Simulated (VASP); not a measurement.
Calculation: PBEsol GGA, VASP's PBE PAW potentials (set 64) (plane waves; VASP).

The input files of a VASP run:

### INCAR
```
NEDOS=601   # DOS grid
SYSTEM=KYO2
ISIF=2
LASPH=.TRUE.   # aspherical one-centre terms
EDIFF=1E-7   # SCF stop (eV)
LMAXMIX=4
NELM=100
LORBIT=11   # lm-projected
LREAL=.FALSE.
ISMEAR=-5
LCHARG=.TRUE.
GGA=PS
LWAVE=.FALSE.
ALGO=Normal   # blocked Davidson
LEFG=.TRUE.
ENCUT=520   # plane-wave cut-off (eV)
PREC=Accurate
```

POSCAR:
```
KYO2
6.1605850
  0.2790069130   0.1610847801   1.0000000805
 -0.2790069130   0.1610847801   1.0000000805
  0.0000000000  -0.3221693996   1.0000000806
K Y O
1 1 2
Direct
  1.0000000000   1.0000000000   1.0000000000
  0.5000000000   0.5000000000   0.5000000000
  0.2286538620   0.2286538620   0.2286538620
  0.7713461380   0.7713461380   0.7713461380
```

KPOINTS:
```
Automatic mesh
0
Gamma
8 8 8
0 0 0
```

POTCAR, in this order: K_sv Y_sv O (PBE.64 set). Program: vasp_std.

### Question
What will the output report for the number of irreducible k-points (NKPTS), number of bands (NBANDS), largest plane-wave count, number of space-group operations, FFT grid (NGX, NGY, NGZ)?

### Answer

The number of irreducible k-points (NKPTS) comes out as 65 and the number of bands (NBANDS) comes out as 20. The largest plane-wave count is 1719, the number of space-group operations is 12 and the FFT grid (NGX, NGY, NGZ) is 48 × 48 × 48.

The structure comes from a computed database's KYO2 entry (R-3m); how it stands against other phases isn't given here. It was relaxed first.
